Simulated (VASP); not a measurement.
Input:

```
CELL_PARAMETERS angstrom
      4.12725     0.00000     0.00000
      0.00000     6.21795     0.00000
      0.00000     0.00000     6.43907
ATOMIC_POSITIONS crystal
  Ca 0.00000 0.00000 0.00000
  Ca 0.50000 0.50000 0.50000
  Cl 0.00000 0.27756 0.32773
  Cl 0.50000 0.77756 0.17227
  Cl 0.50000 0.22244 0.82773
  Cl 0.00000 0.72244 0.67227
```

The numbers are results of PBEsol GGA, VASP's PBE PAW potentials (set 64) (plane waves; VASP 6.6.1), not measurements. Numerical set-up: 400 eV cut-off, 7×5×5 Γ-centred mesh, Gaussian smearing of 0.010 eV, potentials Ca_sv Cl.

Task: Estimate the energy per atom (σ→0), band gap (on the k-mesh) with the smallest direct gap where there is one.

Result: 
| Item | Value |
|---|---|
| band gap (on the k-mesh) | 5.34 eV |
| smallest direct gap (on the k-mesh) | 5.34 eV |
| energy per atom (σ→0) | -428.0 kJ/mol of atoms |

The absolute energy has meaning only against runs of the same code, potentials and settings.

The compound is CaCl2 in the sg58 structure. It was relaxed first.
